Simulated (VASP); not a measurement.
VASP runs on Mn3As (space group Fm-3m) share one base input (PBE GGA, plane waves, VASP's PBE PAW potentials (set 64)) and change the settings named in each case.

### INCAR
```
# general
SYSTEM  = Mn3As
PREC    = Accurate
ENCUT   = 300
LREAL   = F   # projection in real space or not
LASPH   = T   # aspherical one-centre terms

# electronic loop
EDIFF   = 1E-6   # SCF stop (eV)
NELM    = 100
ALGO    = Normal
LMAXMIX = 4

# smearing
ISMEAR  = 0
SIGMA   = 0.2

# functional
GGA     = PE

# spin
ISPIN   = 2
MAGMOM  = 0.0 3*4.0

# ions
ISIF    = 2   # forces and stress, cell fixed

# output
LWAVE   = F
LCHARG  = F
LORBIT  = 11
```

### KPOINTS
```
Automatic
0
gamma
 5 5 5
```

POSCAR:
```
Mn3As
1
    0.0000000000     3.0355780000     3.0355780000
    3.0355780000     0.0000000000     3.0355780000
    3.0355780000     3.0355780000     0.0000000000
As Mn
1 3
Direct
  0.0000000000   0.0000000000   0.0000000000
  0.5000000000   0.5000000000   0.5000000000
  0.2500000000   0.2500000000   0.2500000000
  0.7500000000   0.7500000000   0.7500000000
```

POTCAR, in this order: As Mn_pv (PBE.64 set). Program: vasp_std.

| change | E(σ→0) (eV/atom) | pressure (GPa) | −TS (eV) |
|---|---|---|---|
| base run | -7.7108 | -11.23 | -0.0965 |
| GGA = PS | -8.2730 | -17.67 | -0.0973 |
| GGA_COMPAT = .FALSE., ISPIN removed, LNONCOLLINEAR = .TRUE., LSORBIT = .TRUE., MAGMOM = 0.0 0.0 0.0 0.0 0.0 4.0 0.0 0.0 4.0 0.0 0.0 4.0, program vasp_ncl | -7.7245 | -11.28 | -0.0966 |
| KPOINTS 2×2×2 Γ-centred mesh | -7.7042 | -11.55 | -0.0895 |
 Energies of different potentials or functionals have different zeros. At this cut-off the stress carries a Pulay error, which pulls relaxed volumes low. The moments were started parallel, and other spin orders were not tried in this run.

The structure was generated: Mn3As was put into an ordered model structure, which need not be its known phase. The cell was not relaxed at this level, and it may have been scaled.
